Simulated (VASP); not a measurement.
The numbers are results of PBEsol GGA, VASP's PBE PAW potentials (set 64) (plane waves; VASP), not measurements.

The input files of a VASP run:

**INCAR**
```
SYSTEM=TlBr
PREC=Accurate; ENCUT=480; LREAL=.False.
LASPH=.True.
EDIFF=1E-7; NELM=100; ALGO=Normal
LMAXMIX=4
ISMEAR=0; SIGMA=0.05
GGA=PS
IBRION=2; NSW=30; ISIF=2
EDIFFG=-0.01
LWAVE=.False.; LCHARG=.False.
```

POSCAR:
```
TlBr
1.0
  3.7540491130   0.0000000000   0.0000000000
  0.0000000000   3.7540491130   0.0000000000
  0.0000000000   0.0000000000   3.7540491130
Tl Br
1 1
direct
  0.0000000000   0.0000000000   0.0000000000
  0.5000000000   0.5000000000   0.5000000000
```

### KPOINTS
```
Automatic mesh
0
G
  6 6 6
0 0 0
```

POTCAR, in this order: Tl_d Br (PBE.64 set). Program: vasp_std.

The resulting files:

File OUTCAR:
```
 ion  position               nearest neighbor table
   1  0.000  0.000  0.000-   2 3.25   2 3.25   2 3.25   2 3.25   2 3.25   2 3.25   2 3.25   2 3.25
  LATTYP: Found a simple cubic cell.
 ALAT       =     3.7540491130
 Subroutine PRICEL returns:
 Original cell was already a primitive cell.
 Subroutine GETGRP returns: Found 48 space group operations
The static configuration has the point symmetry O_h .
The dynamic configuration has the point symmetry O_h .
 Subroutine INISYM returns: Found 48 space group operations
 Subroutine IBZKPT returns following result:
 Found     20 irreducible k-points:

 Following reciprocal coordinates:
            Coordinates               Weight
  0.000000  0.000000  0.000000      1.000000
  0.166667  0.000000  0.000000      6.000000
  0.333333  0.000000  0.000000      6.000000
  0.500000  0.000000  0.000000      3.000000
  0.166667  0.166667  0.000000     12.000000
  0.333333  0.166667  0.000000     24.000000
  0.500000  0.166667  0.000000     12.000000
  0.333333  0.333333  0.000000     12.000000
  0.500000  0.333333  0.000000     12.000000
  0.500000  0.500000  0.000000      3.000000
...
```

File OSZICAR:
```
       N       E                     dE             d eps       ncg     rms          rms(c)
DAV:   1     0.932155765611E+02    0.93216E+02   -0.98464E+03   576   0.119E+03
DAV:   2    -0.279360271689E+01   -0.96009E+02   -0.93080E+02   704   0.246E+02
DAV:   3    -0.607562347812E+01   -0.32820E+01   -0.32779E+01   632   0.410E+01
DAV:   4    -0.609246143142E+01   -0.16838E-01   -0.16837E-01   656   0.352E+00
DAV:   5    -0.609260688435E+01   -0.14545E-03   -0.14545E-03   626   0.317E-01    0.450E+00
DAV:   6    -0.595116265264E+01    0.14144E+00   -0.25832E-01   610   0.337E+00    0.268E+00
DAV:   7    -0.593811883048E+01    0.13044E-01   -0.85761E-02   602   0.170E+00    0.109E+00
DAV:   8    -0.593768590379E+01    0.43293E-03   -0.10139E-02   584   0.808E-01    0.128E-01
DAV:   9    -0.593757983926E+01    0.10606E-03   -0.57440E-04   646   0.197E-01    0.443E-02
DAV:  10    -0.593760970313E+01   -0.29864E-04   -0.11236E-04   590   0.686E-02    0.155E-02
DAV:  11    -0.593760484171E+01    0.48614E-05   -0.35066E-05   584   0.470E-02    0.511E-03
DAV:  12    -0.593760493027E+01   -0.88552E-07   -0.26426E-06   584   0.124E-02    0.961E-04
DAV:  13    -0.593760494765E+01   -0.17388E-07   -0.15551E-07   486   0.307E-03
   1 F= -.59376049E+01 E0= -.59376049E+01  d E =-.593760E+01
```

### OUTCAR
```
------------------------ aborting loop because EDIFF is reached ----------------------------------------
  FORCE on cell =-STRESS in cart. coord.  units (eV):
  Direction    XX          YY          ZZ          XY          YZ          ZX
  --------------------------------------------------------------------------------------
  Total        1.5567994      1.5567994      1.5567994      0.0000000      0.0000000     -0.0000000
  in kB       47.1458408     47.1458408     47.1458408      0.0000000      0.0000000     -0.0000000
  external PRESSURE =      47.1458408 kB  Pullay stress =       0.0000000 kB
  volume of cell :       52.91
      direct lattice vectors                 reciprocal lattice vectors
     3.754049113  0.000000000  0.000000000     0.266379040  0.000000000  0.000000000
     0.000000000  3.754049113  0.000000000     0.000000000  0.266379040  0.000000000
     0.000000000  0.000000000  3.754049113     0.000000000  0.000000000  0.266379040
  FREE ENERGIE OF THE ION-ELECTRON SYSTEM (eV)
  ---------------------------------------------------
  free  energy   TOTEN  =        -5.9376049477 eV

  energy  without entropy=       -5.9376049476  energy(sigma->0) =       -5.93760495

 reached required accuracy - stopping structural energy minimisation
```
(Selected blocks of OUTCAR.)

The compound is TlBr in the CsCl type structure. This cell was strained or had an atom moved on purpose.
